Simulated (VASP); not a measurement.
OSZICAR of a VASP run on RbCrF6 (space group R-3):

File OSZICAR:
```
       N       E                     dE             d eps       ncg     rms          rms(c)
DAV:   1     0.541274632882E+03    0.54127E+03   -0.31979E+04   952   0.135E+03
DAV:   2    -0.180223305223E+02   -0.55930E+03   -0.53985E+03  1187   0.385E+02
DAV:   3    -0.538010283373E+02   -0.35779E+02   -0.35559E+02  1062   0.109E+02
DAV:   4    -0.545058877398E+02   -0.70486E+00   -0.70373E+00  1300   0.148E+01
DAV:   5    -0.545236915417E+02   -0.17804E-01   -0.17802E-01  1199   0.196E+00    0.469E+01
DAV:   6    -0.477796159917E+02    0.67441E+01   -0.58640E+01  1068   0.800E+01    0.287E+01
DAV:   7    -0.456781745173E+02    0.21014E+01   -0.31573E+01   968   0.829E+01    0.205E+01
DAV:   8    -0.429869792757E+02    0.26912E+01   -0.27094E+00  1156   0.197E+01    0.590E+00
DAV:   9    -0.428000932878E+02    0.18689E+00   -0.41934E-01  1231   0.618E+00    0.275E+00
DAV:  10    -0.428190489347E+02   -0.18956E-01   -0.84981E-02  1062   0.170E+00    0.309E+00
DAV:  11    -0.428173806479E+02    0.16683E-02   -0.52116E-03  1099   0.660E-01    0.310E+00
DAV:  12    -0.428082517911E+02    0.91289E-02   -0.60519E-03  1020   0.737E-01    0.143E+00
DAV:  13    -0.428011001457E+02    0.71516E-02   -0.23882E-02   992   0.146E+00    0.123E+00
DAV:  14    -0.428042774314E+02   -0.31773E-02   -0.38860E-03  1055   0.473E-01    0.139E+00
DAV:  15    -0.428037977081E+02    0.47972E-03   -0.32528E-03  1006   0.566E-01    0.228E-01
DAV:  16    -0.428037730102E+02    0.24698E-04   -0.37989E-04  1069   0.165E-01    0.130E-01
DAV:  17    -0.428037669887E+02    0.60214E-05   -0.12121E-04  1086   0.978E-02    0.597E-02
DAV:  18    -0.428037870736E+02   -0.20085E-04   -0.38321E-05  1062   0.524E-02    0.468E-02
DAV:  19    -0.428037888288E+02   -0.17552E-05   -0.68280E-06  1101   0.197E-02    0.731E-03
DAV:  20    -0.428037894250E+02   -0.59624E-06   -0.93395E-07   716   0.628E-03
   1 F= -.42803789E+02 E0= -.42769957E+02  d E =-.676658E-01  mag=     1.0000
```

Task: Which electronic solver shows in the log?

Result: It is blocked Davidson (ALGO = Normal, or the opening steps of other solvers). The INCAR had ALGO = Normal.

Task: How was spin treated?

Result: Collinear spin (ISPIN = 2): the summary line carries one mag value, 1.00 μB in the cell.

Task: Can the final energy be trusted as converged?

Result: The calculation finished and met its thresholds. It stopped with EDIFF = 1E-6, NELM = 100 (PBEsol GGA, plane waves, VASP's PBE PAW potentials (set 64)).  The run has a spin-polarised start. Other spin orders were not tried in this run.

The structure comes from a computed database's RbCrF6 entry; how it stands against other phases isn't given here. The cell was not relaxed at this level, and its lattice was scaled by 0.98, so its volume differs by -5.9 % from that entry's. The k-mesh is coarse (spacing up to 0.44 per Å, 2π included), so the numbers may not be converged in it.
